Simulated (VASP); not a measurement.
Output of a VASP run:

**OSZICAR**
```
       N       E                     dE             d eps       ncg     rms          rms(c)
DAV:   1     0.327963388847E+03    0.32796E+03   -0.17066E+04  1096   0.221E+03
DAV:   2     0.128251978863E+02   -0.31514E+03   -0.30624E+03  1042   0.409E+02
DAV:   3    -0.165082070139E+02   -0.29333E+02   -0.27995E+02  1334   0.162E+02
DAV:   4    -0.174025476956E+02   -0.89434E+00   -0.88529E+00  1450   0.306E+01
DAV:   5    -0.174189373678E+02   -0.16390E-01   -0.16288E-01  1472   0.296E+00    0.156E+01
DAV:   6    -0.158905228625E+02    0.15284E+01   -0.26898E+01  1174   0.117E+02    0.742E+00
DAV:   7    -0.147707056895E+02    0.11198E+01   -0.70927E+00  1270   0.867E+01    0.497E+00
DAV:   8    -0.147622024948E+02    0.85032E-02   -0.48602E-01  1488   0.852E+00    0.331E+00
DAV:   9    -0.147698298612E+02   -0.76274E-02   -0.35115E-01  1620   0.141E+01    0.219E+00
DAV:  10    -0.147331207697E+02    0.36709E-01   -0.18083E-01  1676   0.114E+01    0.224E-01
DAV:  11    -0.147340178572E+02   -0.89709E-03   -0.15180E-02  1554   0.167E+00    0.199E-01
DAV:  12    -0.147339115360E+02    0.10632E-03   -0.34415E-04  1478   0.212E-01    0.810E-02
DAV:  13    -0.147338783900E+02    0.33146E-04   -0.15617E-04  1444   0.126E-01    0.135E-02
DAV:  14    -0.147338778006E+02    0.58942E-06   -0.10888E-05  1118   0.361E-02    0.989E-03
DAV:  15    -0.147338776738E+02    0.12680E-06   -0.29190E-07   580   0.104E-02
   1 F= -.14733878E+02 E0= -.14732011E+02  d E =-.373429E-02
```

### OUTCAR
```
------------------------ aborting loop because EDIFF is reached ----------------------------------------
  FORCE on cell =-STRESS in cart. coord.  units (eV):
  Direction    XX          YY          ZZ          XY          YZ          ZX
  --------------------------------------------------------------------------------------
  Total        0.8437861      0.8437861      0.8437861      0.0000000      0.0000000      0.0000000
  in kB       25.6359342     25.6359342     25.6359342      0.0000000      0.0000000      0.0000000
  external PRESSURE =      25.6359342 kB  Pullay stress =       0.0000000 kB
  volume of cell :       52.73
      direct lattice vectors                 reciprocal lattice vectors
     3.750000000  0.000000000  0.000000000     0.266666667  0.000000000  0.000000000
     0.000000000  3.750000000  0.000000000     0.000000000  0.266666667  0.000000000
     0.000000000  0.000000000  3.750000000     0.000000000  0.000000000  0.266666667
  FREE ENERGIE OF THE ION-ELECTRON SYSTEM (eV)
  ---------------------------------------------------
  free  energy   TOTEN  =       -14.7338776738 eV

  energy  without entropy=      -14.7301433856  energy(sigma->0) =      -14.73201053
```
(Selected blocks of OUTCAR.)

File POSCAR:
```
Cu3Au
1
    3.7500000000     0.0000000000     0.0000000000
    0.0000000000     3.7500000000     0.0000000000
    0.0000000000     0.0000000000     3.7500000000
Cu Au
3 1
Direct
  0.0000000000   0.5000000000   0.5000000000
  0.5000000000   0.0000000000   0.5000000000
  0.5000000000   0.5000000000   0.0000000000
  0.0000000000   0.0000000000   0.0000000000
```

### Question
Write an INCAR and KPOINTS that could have produced this output.

### Answer
One answer among several that fit: the input of the run itself, PBE GGA, plane waves, VASP's PBE PAW potentials (set 64).

KPOINTS:
```
Automatic mesh
0
Gamma
7 7 7
0 0 0
```

**INCAR**
```
! general
SYSTEM =Cu3Au
PREC   =Accurate
ENCUT  =400
LREAL  =F   ! projection in real space or not
LASPH  =T
NELECT =43.98

! electronic loop
EDIFF  =1E-6   ! SCF stop (eV)
NELM   =100   ! most electronic steps
ALGO   =Normal
LMAXMIX=6

! smearing
ISMEAR =0   ! Gaussian
SIGMA  =0.05   ! width (eV)

! functional
GGA    =PE   ! PBE

! ions
ISIF   =2

! output
LWAVE  =F
LCHARG =F
```

POTCAR, in this order: Cu Au (PBE.64 set). Program: vasp_std.

The cell is charged, with a uniform compensating background.

The compound is Cu3Au in the L1_2 structure. The cell was not relaxed at this level. The run is one of a series of settings (ISMEAR = 0, NELECT = 43.98, SIGMA = 0.05 against the base run), some of them coarse on purpose.
